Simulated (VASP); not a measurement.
Data:

```
BaZrO3
1.0
    4.15980     0.00000     0.00000
    0.00000     4.15980     0.00000
    0.00000     0.00000     4.15980
Ba Zr O
1 1 3
Direct
  0.00000   0.00000   0.00000
  0.50000   0.50000   0.50000
  0.50000   0.00000   0.50000
  0.00000   0.50000   0.50000
  0.50000   0.50000   0.00000
```

Level of theory: LDA (Ceperley-Alder, Perdew-Zunger), VASP's LDA PAW potentials (set 64) (plane waves; VASP). Run with 520 eV cut-off, 6×6×6 Γ-centred mesh, tetrahedra with Blöchl corrections, potentials Ba_sv Zr_sv O.

The cores are frozen, which limits the accuracy of field gradients.

Problem. Give the principal components of the electric field gradient (V/Å²) and the asymmetry η at each nucleus.

Solution. 
```json
[
 {"atom": "Ba1", "Vxx": "0.0", "Vyy": "0.0", "Vzz": "0.0", "η": "-"},
 {"atom": "Zr2", "Vxx": "0.0", "Vyy": "0.0", "Vzz": "0.0", "η": "-"},
 {"atom": "O3", "Vxx": "10.7", "Vyy": "10.7", "Vzz": "-21.3", "η": "0.00"},
 {"atom": "O4", "Vxx": "10.7", "Vyy": "10.7", "Vzz": "-21.3", "η": "0.00"},
 {"atom": "O5", "Vxx": "10.7", "Vyy": "10.7", "Vzz": "-21.3", "η": "0.00"}
]
```

The compound is BaZrO3 in the cubic perovskite structure. It was relaxed first.
